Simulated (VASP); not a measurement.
# SrGaSn (P1) in VASP: notebook

SrGaSn is run at these levels: PBEsol; tasks: single point.

All numbers are computed with VASP 6.6.1; they aren't measurements. Logs are shortened: lines on timing, memory, paths and dates and some standing lists are left out, and cuts for length are marked.

## (1) The cell of the first run

The typed cell holds 12 atoms: a = 4.464 Å, b = 4.495 Å, c = 18.508 Å, α = 89.98°, β = 90.21°, γ = 118.36°.

## (2) Single point, PBEsol

Contents of INCAR:

```
PREC     = Accurate       # precision mode
ENCUT    = 520            # plane-wave cutoff, eV
EDIFF    = 1E-6           # SCF threshold, eV
ISMEAR   = 0              # smearing method
SIGMA    = 0.1            # smearing width, eV
LREAL    = False          # projectors in reciprocal space
LASPH    = True           # aspherical terms in the spheres
NELM     = 100            # most SCF steps
ALGO     = Normal         # electronic algorithm
ISIF     = 2              # what is computed and relaxed
LWAVE    = False          # write WAVECAR
LCHARG   = True           # write CHGCAR
GGA      = PS             # functional
LELF     = True           # ELF
LVHAR    = True         
NBANDS   = 86             # bands
```

Contents of KPOINTS:

```
Automatic mesh
0
Gamma
  4 4 1
```

Contents of POSCAR:

```
SrGaSn
1.0
    4.4631560000      0.0551690000     -0.0080490000
   -2.1838010000      3.9288290000      0.0008700000
   -0.0330040000     -0.0149350000     18.5077660000
Ga Sr Sn
4 4 4
Direct
    0.3252535379      0.6533309627      0.1596615479
    0.6425175930      0.3180122005      0.6581592805
    0.3145271752      0.6539091164      0.3382155755
    0.6695018589      0.3513071008      0.8356393302
    0.9940708181      1.0038996839      0.9973943308
    0.0091180235      0.9978083611      0.5010684865
    0.0151528829      0.0170684739      0.2499554574
    0.9802800817      0.0045844802      0.7549186804
    0.3387288111      0.6499165766      0.6171693008
    0.6525802938      0.3346310033      0.1109603120
    0.3233846743      0.6555965830      0.8849465437
    0.6769305442      0.3500088344      0.3810137380
```

Potentials or basis: VASP PAW PBE potentials, release 64 (Ga_d, Sr_sv, Sn_d).

The run is started by

```
$ cat potpaw_PBE.64/Ga_d/POTCAR potpaw_PBE.64/Sr_sv/POTCAR potpaw_PBE.64/Sn_d/POTCAR > POTCAR
$ mpirun -np 1 vasp_std > vasp.out
```

OUTCAR:

```text
PREC = Accurate
   ENCUT = 520
   EDIFF = 1E-6
   ISMEAR = 0
   LREAL = False
   LASPH = True
   NELM = 100
   ISIF = 2
   GGA = PS

 ion  position               nearest neighbor table
   1  0.325  0.653  0.160-  10 2.65  10 2.79  10 2.84   7 3.02   7 3.09   7 3.18   5 3.95   5 3.98
                             5 4.00
   2  0.643  0.318  0.658-   9 2.56   9 2.75   9 2.84   8 3.08   8 3.16   8 3.25   6 3.82   6 3.93
                             6 3.97
   3  0.315  0.654  0.338-  12 2.63  12 2.68  12 2.87   7 3.00   7 3.03   7 3.21   6 3.92   6 3.98

   4  0.670  0.351  0.836-  11 2.67  11 2.72  11 2.90   8 2.94   8 2.99   8 3.09   5 3.95   5 3.95
                             5 4.01
   5  0.994  0.004  0.997-  11 3.32  10 3.33  10 3.34  11 3.34  11 3.35  10 3.38   1 3.95   4 3.95
                             4 3.95   1 3.98   1 4.00   4 4.01   8 4.49   7 4.67
   6  0.009  0.998  0.501-   9 3.36   9 3.37  12 3.39   9 3.41  12 3.44  12 3.45   2 3.82   3 3.92
                             2 3.93   2 3.97   3 3.98   7 4.65   8 4.70
   7  0.015  0.017  0.250-   3 3.00   1 3.02   3 3.03   1 3.09   1 3.18   3 3.21  12 3.55  12 3.55
                            12 3.59  10 3.60  10 3.67  10 3.73   6 4.65   5 4.67
   8  0.980  0.005  0.755-   4 2.94   4 2.99   2 3.08   4 3.09   2 3.16   2 3.25  11 3.52  11 3.54
                            11 3.58   9 3.59   9 3.62   9 3.75   5 4.49   6 4.70
   9  0.339  0.650  0.617-   2 2.56   2 2.75   2 2.84   6 3.36   6 3.37   6 3.41   8 3.59   8 3.62
                             8 3.75
  10  0.653  0.335  0.111-   1 2.65   1 2.79   1 2.84   5 3.33   5 3.34   5 3.38   7 3.60   7 3.67
                             7 3.73
  11  0.323  0.656  0.885-   4 2.67   4 2.72   4 2.90   5 3.32   5 3.34   5 3.35   8 3.52   8 3.54
                             8 3.58
  12  0.677  0.350  0.381-   3 2.63   3 2.68   3 2.87   6 3.39   6 3.44   6 3.45   7 3.55   7 3.55
                             7 3.59

  LATTYP: Found a triclinic cell.
 ALAT       =     7.6933320937
 B/A-ratio  =     0.5842672735
 C/A-ratio  =     2.4056938174
 COS(alpha) =     0.0003545883
 COS(beta)  =     0.0022937108
 COS(gamma) =     0.8598474112

  Lattice vectors:

 A1 = (   6.6469570000,  -3.8736600000,  -0.0089190000)
 A2 = (   2.1838010000,  -3.9288290000,  -0.0008700000)
 A3 = (   0.0330040000,   0.0149350000, -18.5077660000)

Analysis of symmetry for initial positions (statically):
=====================================================================
 Subroutine PRICEL returns:
 Original cell was already a primitive cell.

 Routine SETGRP: Setting up the symmetry group for a
 triclinic supercell.

 Subroutine GETGRP returns: Found  1 space group operations
 (whereof  1 operations were pure point group operations)
 out of a pool of  2 trial point group operations.

The static configuration has the point symmetry C_1 .

Analysis of symmetry for dynamics (positions and initial velocities):
=====================================================================
 Subroutine PRICEL returns:
 Original cell was already a primitive cell.

 Routine SETGRP: Setting up the symmetry group for a
 triclinic supercell.

 Subroutine GETGRP returns: Found  1 space group operations
 (whereof  1 operations were pure point group operations)
 out of a pool of  2 trial point group operations.

The dynamic configuration has the point symmetry C_1 .

 Subroutine INISYM returns: Found  1 space group operations
 (whereof  1 operations are pure point group operations),
 and found     1 'primitive' translations

----------------------------------------------------------------------------------------

                                     Primitive cell

  volume of cell :     326.7618

  direct lattice vectors                    reciprocal lattice vectors
     4.463156000  0.055169000 -0.008049000     0.222528661  0.123690260  0.000496637
    -2.183801000  3.928829000  0.000870000    -0.003124401  0.252792055  0.000198421
    -0.033004000 -0.014935000 18.507766000     0.000096924  0.000041910  0.054031579

  length of vectors
     4.463504216  4.494962166 18.507801453     0.254594839  0.252811441  0.054031682

  position of ions in fractional coordinates (direct lattice)
     0.325253538  0.653330963  0.159661548
[... 37 lines left out ...]
  Cartesian coordinates                     Fractional coordinates (reciprocal lattice)
     0.055632165  0.030922565  0.000124159     0.250000000  0.000000000  0.000000000
    -0.000781100  0.063198014  0.000049605     0.000000000  0.250000000  0.000000000
     0.000096924  0.000041910  0.054031579    -0.000000000  0.000000000  1.000000000

  Length of vectors
     0.063648710  0.063202860  0.054031682

  Shift w.r.t. Gamma in fractional coordinates (k-lattice)
     0.000000000  0.000000000  0.000000000

 Subroutine IBZKPT returns following result:
 ===========================================

 Found     10 irreducible k-points:

 Following reciprocal coordinates:
            Coordinates               Weight
  0.000000  0.000000  0.000000      1.000000
  0.250000  0.000000  0.000000      2.000000
  0.500000  0.000000  0.000000      1.000000
 -0.000000  0.250000  0.000000      2.000000
  0.250000  0.250000  0.000000      2.000000
  0.500000  0.250000 -0.000000      2.000000
 -0.250000  0.250000  0.000000      2.000000
 -0.000000  0.500000  0.000000      1.000000
  0.250000  0.500000  0.000000      2.000000
  0.500000  0.500000  0.000000      1.000000
   k-points           NKPTS =     10   k-points in BZ     NKDIM =     10   number of bands    NBANDS=     86
   number of dos      NEDOS =    301   number of ions     NIONS =     12
   total plane-waves  NPLWV = 181440
   dimension x,y,z NGX =    36 NGY =   36 NGZ =  140
   dimension x,y,z NGXF=    72 NGYF=   72 NGZF=  280
   ions per type =               4   4   4
   NGX,Y,Z   is equivalent  to a cutoff of  13.41, 13.31, 12.58 a.u.
   NGXF,Y,Z  is equivalent  to a cutoff of  26.82, 26.63, 25.15 a.u.
 SYSTEM =  unknown system
   PREC   = accura    normal or accurate (medium, high low for compatibility)
   ISTART =      0    job   : 0-new  1-cont  2-samecut
   ICHARG =      2    charge: 1-file 2-atom 10-const
   ISPIN  =      1    spin polarized calculation?
   LNONCOLLINEAR =      F non collinear calculations
   LSORBIT =      F    spin-orbit coupling
   LASPH  =      T    aspherical Exc in radial PAW
   ENCUT  =  520.0 eV  38.22 Ry    6.18 a.u.   8.30  8.36 34.41*2*pi/ulx,y,z
   NELM   =    100;   NELMIN=  2; NELMDL= -5     # of ELM steps
   EDIFF  = 0.1E-05   stopping-criterion for ELM
   LREAL  =      F    real-space projection
   EDIFFG = 0.1E-04   stopping-criterion for IOM
   NSW    =      0    number of steps for IOM
   IBRION =     -1    ionic relax: 0-MD 1-quasi-New 2-CG
   NFREE  =      0    steps in history (QN), initial steepest desc. (CG)
   ISIF   =      2    stress and relaxation
   ISYM   =      2    0-nonsym 1-usesym 2-fastsym
   POTIM  = 0.5000    time-step for ionic-motion
   TEBEG  =    0.0;   TEEND  =   0.0 temperature during run
   PSTRESS=    0.0 pullay stress
   NELECT =     148.0000    total number of electrons
   NUPDOWN=      -1.0000    fix difference up-down
   EMIN   =  10.00;   EMAX   =-10.00  energy-range for DOS
   EFERMI =   0.00;   METHOD = LEGACY
   ISMEAR =     0;   SIGMA  =   0.10  broadening in eV -4-tet -1-fermi 0-gaus
   EFERMI_NEDOS =   21; number of points for ismear=-14 and -15
   IALGO  =     38    algorithm
   IMIX   =      4    mixing-type and parameters
     AMIX     =   0.40;   BMIX     =  1.00
     AMIX_MAG =   1.60;   BMIX_MAG =  1.00
  volume/ion in A,a.u.               =      27.23       183.76
  Fermi-wavevector in a.u.,A,eV,Ry     =   1.257240  2.375840 21.506095  1.580653
  Thomas-Fermi vector in A             =   2.390909
   LORBIT       =      0    0 simple, 1 ext, 2 COOP (PROOUT), +10 PAW based schemes
   GGA     = PS    functional components
   LHFCALC =     F    Hartree Fock is set to
   AEXX    =    0.0000 exact exchange contribution
   IVDW    =     0    specifies the selected vdW correction
   LEPSILON=     F    determine dielectric tensor
   LRPA    =     F    only Hartree local field effects (RPA)
 non-spin polarized calculation
 Gauss-broadening in eV      SIGMA  =   0.10
  energy-cutoff  :      520.00
  volume of cell :      326.76
 maximum number of plane-waves:      8845
 NGX is ok and might be reduce to    36
   NGX = 17   NGY = 17   NGZ = 69

 number of electron     147.9999988 magnetization

 Free energy of the ion-electron system (eV)
  ---------------------------------------------------
  ext. energy  EPLUGINS =         0.00000000
  ---------------------------------------------------
  free energy    TOTEN  =       -44.05838102 eV

  energy without entropy =      -44.04953042  energy(sigma->0) =      -44.05395572

 E-fermi :   4.8640     XC(G=0):  -9.8403

 val. band max:        4.8159698319   @ k =  -0.0000   0.5000   0.0000
 cond. band min:       4.8899139864   @ k =   0.0000   0.0000   0.0000
 fundamental gap:      0.0739441546
 Fermi energy:         4.8639786566

 k-point     1 :       0.0000    0.0000    0.0000
  band No.  band energies     occupation
      1     -30.7858      2.00000
      2     -30.6026      2.00000
      3     -30.1294      2.00000
      4     -30.1216      2.00000
      5     -16.1636      2.00000
      6     -16.1487      2.00000
[... 879 lines left out ...]
     85       8.4949      0.00000
     86       8.6661      0.00000

------------------------ aborting loop because EDIFF is reached ----------------------------------------

  FORCE on cell =-STRESS in cart. coord.  units (eV):
  Direction    XX          YY          ZZ          XY          YZ          ZX
  --------------------------------------------------------------------------------------
  -------------------------------------------------------------------------------------
  Total        4.7594036      0.6888589      0.2249728     -3.0461734     -0.1696775      0.1151650
  in kB       23.3362932      3.3776110      1.1030862    -14.9359880     -0.8319623      0.5646768
  external PRESSURE =       9.2723301 kB  Pullay stress =       0.0000000 kB

 VOLUME and BASIS-vectors are now :
 -----------------------------------------------------------------------------
  energy-cutoff  :      520.00
  volume of cell :      326.76
      direct lattice vectors                 reciprocal lattice vectors
     4.463156000  0.055169000 -0.008049000     0.222528661  0.123690260  0.000496637
    -2.183801000  3.928829000  0.000870000    -0.003124401  0.252792055  0.000198421
    -0.033004000 -0.014935000 18.507766000     0.000096924  0.000041910  0.054031579

 POSITION                                       TOTAL-FORCE (eV/Angst)
 -----------------------------------------------------------------------------------
      0.01964      2.58239      2.95293        -0.299280      0.514619      0.090675
      2.15146      1.27503     12.17616         0.770427     -0.098609      0.504760
     -0.03539      2.58140      6.25765         0.497420      0.771057     -0.243060
      2.19333      1.40468     15.46073        -0.137220     -0.560056      0.115684
      4.39526      0.05527     18.45154        -0.026628     -0.094523      0.069560
     -2.15486      3.91324      9.27445        -0.020361      0.021084     -0.120553
      0.02211      0.06416      4.62601        -0.377718     -0.452188     -0.257713
      4.34022      0.06082     13.96397         0.478294     -0.168673     -0.508977
      0.07214      2.56288     11.42026        -0.937374      0.360634     -0.208133
      2.17814      1.34905      2.04867         0.453266     -0.237248      0.189381
     -0.01758      2.58035     16.37635        -0.145618      0.575741     -0.013093
      2.24432      1.40678      7.04657        -0.255208     -0.631838      0.381468
 -----------------------------------------------------------------------------------
    total drift:                                0.000354      0.000914      0.000312

  FREE ENERGIE OF THE ION-ELECTRON SYSTEM (eV)
  ---------------------------------------------------
  free  energy   TOTEN  =       -44.0583810188 eV

  energy  without entropy=      -44.0495304221  energy(sigma->0) =      -44.05395572
```

Run time: 3.7 min. Hardware: 1 thread of Intel Xeon 6975P-C (Granite Rapids), shared host; peak memory 0.56 GiB.

What came out:

```
Free energy            : -44.0584 eV
Pressure               : 0.9 GPa
Largest force          : 1.026 eV/Å
Band gap on the k mesh : zero (bands 74 and 75 overlap by 0.43 eV)
```

Forces on the atoms (eV/Å):
```
Ga  -0.299  0.515  0.091
Ga   0.770 -0.099  0.505
Ga   0.497  0.771 -0.243
Ga  -0.137 -0.560  0.116
Sr  -0.027 -0.095  0.070
Sr  -0.020  0.021 -0.121
Sr  -0.378 -0.452 -0.258
Sr   0.478 -0.169 -0.509
Sn  -0.937  0.361 -0.208
Sn   0.453 -0.237  0.189
Sn  -0.146  0.576 -0.013
Sn  -0.255 -0.632  0.381
```

Caveat: the k points lie up to 0.40 Å⁻¹ apart; the PAW data sets were made with another functional, which shifts forces and pressure a little; spin-orbit coupling is left out, which moves the levels of the heavy elements.

## (3) Single point, PBEsol

Contents of INCAR:

```
SYSTEM = SrGaSn
ALGO     = Normal         ! electronic algorithm
EDIFF    = 1E-7           ! SCF threshold, eV
ENCUT    = 520            ! plane-wave cutoff, eV
GGA      = PS             ! functional
ISIF     = 2              ! what is computed and relaxed
ISMEAR   = 0              ! smearing method
LASPH    = .True.         ! aspherical terms in the spheres
LCHARG   = .True.         ! write CHGCAR
LELF     = .True.         ! ELF
LREAL    = .False.        ! projectors in reciprocal space
LVHAR    = .True.       
LWAVE    = .False.        ! write WAVECAR
NBANDS   = 86             ! bands
NELM     = 100            ! most SCF steps
PREC     = Accurate       ! precision mode
SIGMA    = 0.1            ! smearing width, eV
```

Contents of KPOINTS:

```
k-points
0
Gamma
  4 4 1
  0 0 0
```

Contents of POSCAR:

```
SrGaSn
1.0
    4.4631560000      0.0551690000     -0.0080490000
   -2.1838010000      3.9288290000      0.0008700000
   -0.0330040000     -0.0149350000     18.5077660000
Ga Sr Sn
4 4 4
Direct
    0.3308338025      0.6421319092      0.1608461133
    0.6529560255      0.3278315839      0.6564556430
    0.3151168052      0.6508092907      0.3392764514
    0.6690111232      0.3648880403      0.8332366217
    0.9996864098      1.0155144631      0.9978153483
    0.0206278175      0.9921458556      0.5042133052
    0.0164652677      0.0380498868      0.2459907060
    0.9624372771     -0.0011909486      0.7553176161
    0.3119648172      0.6164446208      0.6192360384
    0.6461109775      0.3207340687      0.1086445824
    0.3351589281      0.6600652417      0.8869666084
    0.6797006994      0.3664758819      0.3809494931
```

Potentials or basis: VASP PAW PBE potentials, release 64 (Ga_d, Sr_sv, Sn_d).

The run is started by

```
$ cat potpaw_PBE.64/Ga_d/POTCAR potpaw_PBE.64/Sr_sv/POTCAR potpaw_PBE.64/Sn_d/POTCAR > POTCAR
$ mpirun -np 1 vasp_std > vasp.out
```

Wall time 4.4 min (1 thread of Intel Xeon 6975P-C (Granite Rapids), shared host); peak memory 0.57 GiB.

The run converged. Its results:

* Free energy: -43.6491 eV
* Pressure: 1.4 GPa
* Largest force: 1.466 eV/Å
* Band gap on the k mesh: zero (bands 74 and 75 overlap by 0.47 eV)

Forces on the atoms (eV/Å):
```
Ga  -0.622  0.939 -0.213
Ga   0.512 -0.820  0.665
Ga   0.146  1.226 -0.356
Ga   0.200 -0.895  0.363
Sr   0.016 -0.271 -0.005
Sr  -0.192 -0.059 -0.309
Sr  -0.059 -1.162  0.154
Sr   0.772  0.136 -0.514
Sn  -0.718  1.239 -0.312
Sn   0.606 -0.027  0.361
Sn  -0.676  0.665 -0.241
Sn   0.017 -0.971  0.406
```

Stress tensor (GPa, compression positive):
```
 2.82 -1.62 -0.05
-1.62  1.10 -0.45
-0.05 -0.45  0.32
```

Levels at points of the mesh, in eV from the Fermi level:
| k point | band 72 | band 73 | band 74 | band 75 | band 76 | band 77 |
| --- | --- | --- | --- | --- | --- | --- |
| (0.00, 0.00, 0.00) | -0.02 | 0.07 | 0.26 | 0.41 | 0.60 | 1.07 |
| (0.50, 0.00, 0.00) | -1.32 | -1.26 | -0.87 | -0.08 | 0.30 | 0.84 |
| (0.00, 0.50, 0.00) | -1.34 | -1.29 | -0.71 | 0.02 | 0.14 | 0.67 |
| (0.50, 0.50, 0.00) | -1.28 | -1.16 | -0.99 | -0.21 | 0.20 | 0.69 |

Caveat: the k points lie up to 0.40 Å⁻¹ apart; the PAW data sets were made with another functional, which shifts forces and pressure a little; spin-orbit coupling is left out, which moves the levels of the heavy elements.

The gap in the log of VASP goes by the Fermi energy; the results here count the filled bands.